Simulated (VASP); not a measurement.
These are LDA (Ceperley-Alder, Perdew-Zunger) with spin-orbit coupling, VASP's LDA PAW potentials (set 64) (plane waves; VASP) values and carry that method's errors.

VASP ran on this input.

File KPOINTS_OPT:
```
k-points along high-symmetry lines
5
Line-mode
Reciprocal
  0.000000   0.000000   0.000000 ! GAMMA
  0.000000   0.500000   0.000000 ! X

  0.000000   0.500000   0.000000 ! X
  0.500000   0.500000   0.000000 ! M

  0.500000   0.500000   0.000000 ! M
  0.000000   0.000000   0.000000 ! GAMMA

  0.000000   0.000000   0.000000 ! GAMMA
  0.000000   0.000000   0.500000 ! Z

  0.000000   0.000000   0.500000 ! Z
  0.000000   0.500000   0.500000 ! R

  0.000000   0.500000   0.500000 ! R
  0.500000   0.500000   0.500000 ! A

  0.500000   0.500000   0.500000 ! A
  0.000000   0.000000   0.500000 ! Z

  0.000000   0.500000   0.000000 ! X
  0.000000   0.500000   0.500000 ! R

  0.500000   0.500000   0.000000 ! M
  0.500000   0.500000   0.500000 ! A
```

INCAR:
```
SYSTEM=OsO2
PREC=Accurate; ENCUT=520; LREAL=.False.
LASPH=.True.
EDIFF=1E-6; NELM=100; ALGO=Normal
LMAXMIX=6
ISMEAR=0; SIGMA=0.05
GGA_COMPAT=.False.
MAGMOM=0 0 0 0 0 0 0 0 0 0 0 0 0 0 0 0 0 0
LSORBIT=.True.
LWAVE=.False.; LCHARG=.False.
```

POSCAR:
```
OsO2
1
    4.4353103488    -0.0000000000     0.0000000000
    0.0000000000     4.4353103488     0.0000000000
    0.0000000000     0.0000000000     3.1791919855
Os O
2 4
Direct
  0.0000000000   0.0000000000   0.0000000000
  0.5000000000   0.5000000000   0.5000000000
  0.3090441076   0.3090441076   0.0000000000
  0.6909558924   0.6909558924   0.0000000000
  0.1909558924   0.8090441076   0.5000000000
  0.8090441076   0.1909558924   0.5000000000
```

**KPOINTS**
```
Automatic mesh
0
Gamma
6 6 9
0 0 0
```

POTCAR, in this order: Os O (LDA.64 set). Program: vasp_ncl.

What VASP printed:

### OSZICAR
```
       N       E                     dE             d eps       ncg     rms          rms(c)
DAV:   1     0.326676705074E+03    0.32668E+03   -0.21561E+04  4896   0.164E+03
DAV:   2    -0.247160402678E+02   -0.35139E+03   -0.33431E+03  5168   0.494E+02
DAV:   3    -0.612028709521E+02   -0.36487E+02   -0.34922E+02  6176   0.136E+02
DAV:   4    -0.623670498269E+02   -0.11642E+01   -0.11385E+01  6072   0.249E+01
DAV:   5    -0.623999614855E+02   -0.32912E-01   -0.32851E-01  6072   0.388E+00    0.831E+01
DAV:   6    -0.556385094240E+02    0.67615E+01   -0.49472E+01  6576   0.490E+01    0.282E+01
DAV:   7    -0.551192505654E+02    0.51926E+00   -0.76732E+00  6736   0.257E+01    0.261E+01
DAV:   8    -0.548236091424E+02    0.29564E+00   -0.86120E-01  6872   0.763E+00    0.357E+00
DAV:   9    -0.548239392630E+02   -0.33012E-03   -0.61496E-02  5592   0.204E+00    0.632E-01
DAV:  10    -0.548223519369E+02    0.15873E-02   -0.54335E-03  6568   0.691E-01    0.605E-01
DAV:  11    -0.548223654719E+02   -0.13535E-04   -0.52668E-04  5752   0.170E-01    0.120E-01
DAV:  12    -0.548223182599E+02    0.47212E-04   -0.87323E-05  7040   0.762E-02    0.498E-02
DAV:  13    -0.548222996325E+02    0.18627E-04   -0.41920E-05  6336   0.525E-02    0.412E-02
DAV:  14    -0.548222994032E+02    0.22937E-06   -0.28150E-06  5512   0.125E-02
   1 F= -.54822299E+02 E0= -.54820819E+02  d E =-.296107E-02  mag=     0.0000     0.0000     0.0000
       N       E                     dE             ncg
```

**OUTCAR**
```
------------------------ aborting loop because EDIFF is reached ----------------------------------------
  FORCE on cell =-STRESS in cart. coord.  units (eV):
  Direction    XX          YY          ZZ          XY          YZ          ZX
  --------------------------------------------------------------------------------------
  Total        0.7449315      0.7449315      0.3353950     -0.0000000      0.0000000      0.0000000
  in kB       19.0836809     19.0836809      8.5921593     -0.0000000      0.0000000      0.0000000
  external PRESSURE =      15.5865070 kB  Pullay stress =       0.0000000 kB
  volume of cell :       62.54
      direct lattice vectors                 reciprocal lattice vectors
     4.435310349  0.000000000  0.000000000     0.225463366  0.000000000  0.000000000
     0.000000000  4.435310349  0.000000000     0.000000000  0.225463366  0.000000000
     0.000000000  0.000000000  3.179191986     0.000000000  0.000000000  0.314545332
  FREE ENERGIE OF THE ION-ELECTRON SYSTEM (eV)
  ---------------------------------------------------
  free  energy   TOTEN  =       -54.8222994032 eV

  energy  without entropy=      -54.8193383373  energy(sigma->0) =      -54.82081887

 Ion:    1  E_soc:     -0.8485100

 Ion:    2  E_soc:     -0.8485100

 Ion:    3  E_soc:     -0.0008481

 Ion:    4  E_soc:     -0.0008481

 Ion:    5  E_soc:     -0.0008481

 Ion:    6  E_soc:     -0.0008481
```
(Selected blocks of OUTCAR.)

The structure comes from a computed database's OsO2 entry (P4_2/mnm); how it stands against other phases isn't given here. It was relaxed first.
